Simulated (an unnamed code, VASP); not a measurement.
# SnCl2 (1T-SnCl2, 1 layer): VASP beside the unnamed code, part 2 of 2

Wanted: the spread between two codes on one cell, functional and k mesh. Of the first pair: The structure shown is the start of the unnamed-code relaxation below; VASP solves that cell, so the two are compared at the walk's first step.

VASP 6.6.1 and the unnamed code.

So far: Starting point; the unnamed code: relaxation, PBE; VASP: single point, PBE, start cell, pair 1.

### Step 3. VASP: single point, PBE, start cell, pair 1 (continued)

Level of this step: PBE; plane waves and PAW (Cl, Sn_d) (VASP).

Numbers of over 12 decimals in the logs are rounded to 6 here.

Parts of OUTCAR (step 3):

```text
ion  position               nearest neighbor table
   1  0.667  0.333  0.443-   3 2.36   3 2.36   3 2.36
   2  0.333  0.667  0.557-   3 2.36   3 2.36   3 2.36
   3  0.000  0.000  0.500-   2 2.36   1 2.36   1 2.36   2 2.36   2 2.36   1 2.36

  LATTYP: Found a hexagonal cell.
 ALAT       =     3.2841530000
 C/A-ratio  =     7.5550475267

 Subroutine GETGRP returns: Found 12 space group operations
 (whereof 12 operations were pure point group operations)

The static configuration has the point symmetry D_3d.

 Found     19 irreducible k-points:

   k-points           NKPTS =     19   k-points in BZ     NKDIM =     19   number of bands    NBANDS=     20

   dimension x,y,z NGX =    24 NGY =   24 NGZ =  162
   dimension x,y,z NGXF=    48 NGYF=   48 NGZF=  324

   ENCUT  =  400.0 eV  29.40 Ry    5.42 a.u.   5.36  5.36 40.46*2*pi/ulx,y,z

   NELECT =      28.0000    total number of electrons

 k-points in reciprocal lattice and weights: Automatic mesh
   0.00000000  0.00000000  0.00000000       0.007
   0.08333333  0.00000000  0.00000000       0.042
   0.16666667  0.00000000  0.00000000       0.042
   0.25000000  0.00000000  0.00000000       0.042
   0.33333333  0.00000000  0.00000000       0.042
   0.41666667  0.00000000  0.00000000       0.042
   0.50000000  0.00000000  0.00000000       0.021
   0.08333333  0.08333333  0.00000000       0.042
   0.16666667  0.08333333  0.00000000       0.083
[...]
0.33333333  0.25000000  0.00000000       0.083
   0.33333333  0.33333333  0.00000000       0.014

 dipolmoment           0.000000      0.000000      0.000000 electrons x Angstroem

 average (electrostatic) potential at core
       1 -98.7910       2 -98.7910       3-108.4252

 E-fermi :   0.3644

 k-point     1 :       0.0000    0.0000    0.0000
  band No.  band energies     occupation
    ...
     10      -5.8409      2.00000
     11      -5.8409      2.00000
     12      -5.3629      2.00000
     13      -5.3629      2.00000
     14      -0.8265      2.00000
     15       0.6612      0.00527
     16       2.5152      0.00000
     17       2.6525      0.00000
     18       3.2997      0.00000
     19       3.3551      0.00000
    ...

 k-point     2 :       0.0833    0.0000    0.0000
  band No.  band energies     occupation
    ...
     10      -6.3275      2.00000
     11      -6.0046      2.00000
     12      -5.7185      2.00000
     13      -5.3644      2.00000
     14      -0.5343      2.00000
     15       1.1010      0.00000
     16       2.5555      0.00000
     17       2.6329      0.00000
     18       3.1477      0.00000
     19       3.4956      0.00000
    ...

 k-point     3 :       0.1667    0.0000    0.0000
  band No.  band energies     occupation
    ...
     10      -6.6931      2.00000
     11      -6.5051      2.00000
     12      -6.3820      2.00000
     13      -5.4133      2.00000
     14      -0.1303      1.99990
     15       1.6399      0.00000
     16       2.4277      0.00000
     17       2.9589      0.00000
     18       3.4093      0.00000
     19       3.8577      0.00000
    ...

  Total       25.2913411     25.2913423     21.2049782      0.0000044      0.0000000      0.0000000
  in kB      174.8414713    174.8414801    146.5920523      0.0000307      0.0000000      0.0000000
  external PRESSURE =     165.4250012 kB  Pullay stress =       0.0000000 kB

  energy-cutoff  :      400.00
  volume of cell :      231.76
      direct lattice vectors                 reciprocal lattice vectors
     3.284153000  0.000000000  0.000000000     0.304492513  0.175798776  0.000000000
    -1.642076000  2.844160000  0.000000000     0.000000000  0.351597660  0.000000000
     0.000000000  0.000000000 24.811932000     0.000000000  0.000000000  0.040303190

 POSITION                                       TOTAL-FORCE (eV/Angst)
 -----------------------------------------------------------------------------------
      1.64208      0.94805     11.00000        -0.000000      0.000000     -7.558378
     -0.00000      1.89611     13.81193         0.000000     -0.000000      7.558378
      0.00000      0.00000     12.40597         0.000000     -0.000000      0.000000
 -----------------------------------------------------------------------------------
    total drift:                                0.000881     -0.000000      0.000000

  FREE ENERGIE OF THE ION-ELECTRON SYSTEM (eV)
  ---------------------------------------------------
  free  energy   TOTEN  =        -4.2610032613 eV

  energy  without entropy=       -4.2609719840  energy(sigma->0) =       -4.26098762

 vacuum level on the upper side and lower side of the slab         3.136         3.136

 total charge
# of ion       s       p       d       tot
------------------------------------------
    1        1.631   3.613   0.000   5.244
    2        1.631   3.613   0.000   5.244
    3        1.564   1.051  10.256  12.871
--------------------------------------------------
tot          4.826   8.277  10.256  23.359

[... 3 further parts left out ...]
```

### Step 4. Side by side

Known differences besides the potentials themselves: the cutoff is 420 eV in the unnamed code and 400 eV in VASP. Total energies have different zeros and are not compared.

Forces (eV/Å; atoms numbered as in POSCAR):

```
atom       unnamed x, y, z          VASP x, y, z
 Cl1  0.000, 0.000, -7.521  0.000, 0.000, -7.558
 Cl2   0.000, 0.000, 7.521   0.000, 0.000, 7.558
 Sn3   0.000, 0.000, 0.000   0.000, 0.000, 0.000
```

The forces differ by 18 meV/Å r.m.s., which is 0.5 % of the r.m.s. force of 3.563 eV/Å (both taken over all components). Where the cell holds vacuum, a pressure given here is an average over it and none of the material.

### Step 5. The unnamed code: relaxation, PBE

This run makes the geometry at which the two programs are then compared.

The structure compared here is the end of the unnamed-code relaxation.

This is the run of step 2 again, met here at its other cell.

### Step 6. VASP: single point, PBE, cell relaxed in part, pair 2

The same cell, functional, mesh and smearing now go to VASP, with its own data sets.

Input file INCAR:

```
SYSTEM = SnCl2
PREC = Accurate
ENCUT = 500
EDIFF = 1E-06
NELM = 120
ISMEAR = -1
SIGMA = 0.05
LREAL = .FALSE.
ALGO = Normal
GGA = PE
NBANDS = 20
LORBIT = 11
LWAVE = .FALSE.
LCHARG = .FALSE.
ISIF = 2
LDIPOL = .TRUE.
IDIPOL = 3
DIPOL = 0.5 0.5 0.5
LVHAR = .TRUE.
LASPH = .TRUE.
GGA_COMPAT = .FALSE.
EFERMI = MIDGAP
NELMDL = -8
```

Input file POSCAR:

```
SnCl2
1.0
    4.2911325360      0.0000000000      0.0000000000
   -2.1455662680      3.7162297872      0.0000000000
    0.0000000000      0.0000000000     24.8119316783
Cl Sn
2 1
Direct
    0.6666666667      0.3333333333      0.4398564634
    0.3333333333      0.6666666667      0.5601430141
    0.0000000000      0.0000000000      0.5000005225
```

Input file KPOINTS:

```
Automatic mesh
0
Gamma
12 12 1
0 0 0
```

The projector-augmented-wave data sets are Cl and Sn_d (PBE family, release 64).

Run with:

```bash
mpirun -np 1 vasp_std
```

Log:

```text
[... set-up lines as in an earlier step ...]
 entering main loop
       N       E                     dE             d eps       ncg     rms          rms(c)
DAV:   1     0.209952348614E+03    0.20995E+03   -0.10898E+04   896   0.101E+03
DAV:   2     0.252314202755E+02   -0.18472E+03   -0.18034E+03  1040   0.220E+02
DAV:   3    -0.962687142200E+01   -0.34858E+02   -0.34627E+02   920   0.101E+02
DAV:   4    -0.110070520487E+02   -0.13802E+01   -0.13761E+01   936   0.262E+01
[...]
DAV:  22    -0.104399652978E+02   -0.38406E-05   -0.10646E-07   724   0.165E-03    0.102E-03
DAV:  23    -0.104399663195E+02   -0.10217E-05   -0.26308E-08   528   0.778E-04    0.221E-04
DAV:  24    -0.104399666742E+02   -0.35472E-06   -0.60916E-09   496   0.494E-04
   1 F= -.10439967E+02 E0= -.10439967E+02  d E =-.873197E-11
```

Parts of OUTCAR (step 6):

```text
  Total       -0.0220605     -0.0220605     -0.0501575     -0.0000000      0.0000000      0.0000000
  in kB       -0.0893288     -0.0893288     -0.2031006     -0.0000000      0.0000000      0.0000000
  external PRESSURE =      -0.1272527 kB  Pullay stress =       0.0000000 kB

 POSITION                                       TOTAL-FORCE (eV/Angst)
 -----------------------------------------------------------------------------------
      2.14557      1.23874     10.91369        -0.000000      0.000000      0.002971
     -0.00000      2.47749     13.89823         0.000000     -0.000000     -0.002971
      0.00000      0.00000     12.40598         0.000000      0.000000     -0.000000
 -----------------------------------------------------------------------------------
    total drift:                               -0.000000     -0.000000      0.003835

  FREE ENERGIE OF THE ION-ELECTRON SYSTEM (eV)
  ---------------------------------------------------
  free  energy   TOTEN  =       -10.4399666742 eV

  energy  without entropy=      -10.4399666742  energy(sigma->0) =      -10.43996667

[... 1 part as in an earlier step ...]

[... 2 further parts left out ...]
[key lines of the parts left out:]
E-fermi :  -3.6421
```

### Step 7. Side by side

What differs besides the data sets and the points named for the pairs above, as far as they apply: the cutoff is 420 eV in the unnamed code and 500 eV in VASP; the unnamed code's pressure holds a Pulay correction, VASP's none. Total energies have different zeros and are not compared.

The two programs side by side:

```
              quantity  unnamed  VASP  difference
        pressure (GPa)    0.00  -0.01       +0.02
gap on the k mesh (eV)   2.384  2.385      -0.001
```

The largest component of a force difference here is 2 meV/Å. A gap on the mesh is an upper bound, since the band edges may lie between its points. Where the cell holds vacuum, a pressure given here is an average over it and none of the material.

### Step 8. What came out

- r.m.s. force difference (single point, PBE, start cell, pair 1): 0.50 % of the r.m.s. force
- difference in gap on the k mesh (single point, PBE, cell relaxed in part, pair 2): -0.0014 eV

In words: The r.m.s. force difference is 0.50 % of the r.m.s. force (single point, PBE, start cell, pair 1), within the 3 % picked in this series as the mark of a large difference. Such differences can come from data sets, numerical settings and the points named under the comparisons, not from the functional's error against experiment.

[Lines on the potential files, build, host, timing and source positions are cut from VASP's logs without a mark.]

[Logs are printed without paths, hosts, clocks, repeated set-up lines and the standing remarks that a program may print on its own settings, such as how far it seeks lower states.]

[Hosts, paths, dates, database ids (printed as entryN), source tags and the programs' standing remarks are cut or masked in the printed files.]

[VASP runs that did not converge can be left out without a line of their own.]
